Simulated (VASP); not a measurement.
OSZICAR of a VASP run on Ga4As2P2 (ordered alloy cell):

### OSZICAR
```
       N       E                     dE             d eps       ncg     rms          rms(c)
DAV:   1     0.562747609300E+03    0.56275E+03   -0.29099E+04  1618   0.206E+03
DAV:   2     0.511940660391E+02   -0.51155E+03   -0.49933E+03  1714   0.517E+02
DAV:   3    -0.306512850257E+02   -0.81845E+02   -0.79381E+02  1804   0.159E+02
DAV:   4    -0.353550559953E+02   -0.47038E+01   -0.46724E+01  1920   0.384E+01
DAV:   5    -0.355286420706E+02   -0.17359E+00   -0.17311E+00  2034   0.661E+00    0.715E+00
DAV:   6    -0.347753435859E+02    0.75330E+00   -0.16787E+00  2246   0.131E+01    0.415E+00
DAV:   7    -0.347055770224E+02    0.69767E-01   -0.72191E-01  1859   0.334E+00    0.164E+00
DAV:   8    -0.347096264806E+02   -0.40495E-02   -0.13704E-01  2046   0.374E+00    0.227E-01
DAV:   9    -0.347084507663E+02    0.11757E-02   -0.21316E-02  2027   0.189E+00    0.933E-02
DAV:  10    -0.347090253723E+02   -0.57461E-03   -0.31712E-03  1858   0.373E-01    0.544E-02
DAV:  11    -0.347092930522E+02   -0.26768E-03   -0.51308E-04  2229   0.102E-01    0.442E-02
DAV:  12    -0.347093183562E+02   -0.25304E-04   -0.36386E-05  1555   0.265E-02    0.161E-02
DAV:  13    -0.347093252317E+02   -0.68755E-05   -0.44176E-05  1896   0.574E-02    0.363E-03
DAV:  14    -0.347093260731E+02   -0.84144E-06   -0.55643E-06  1588   0.154E-02
   1 F= -.34709326E+02 E0= -.34709326E+02  d E =-.255752E-11
```

Q: Which electronic solver shows in the log?

A: It is blocked Davidson (ALGO = Normal, or the opening steps of other solvers). The INCAR had ALGO = Normal.

Q: Can the final energy be trusted as converged?

A: The calculation finished and met its thresholds. It stopped with EDIFF = 1E-6, NELM = 100 (PBE GGA, plane waves, VASP's PBE PAW potentials (set 64)).
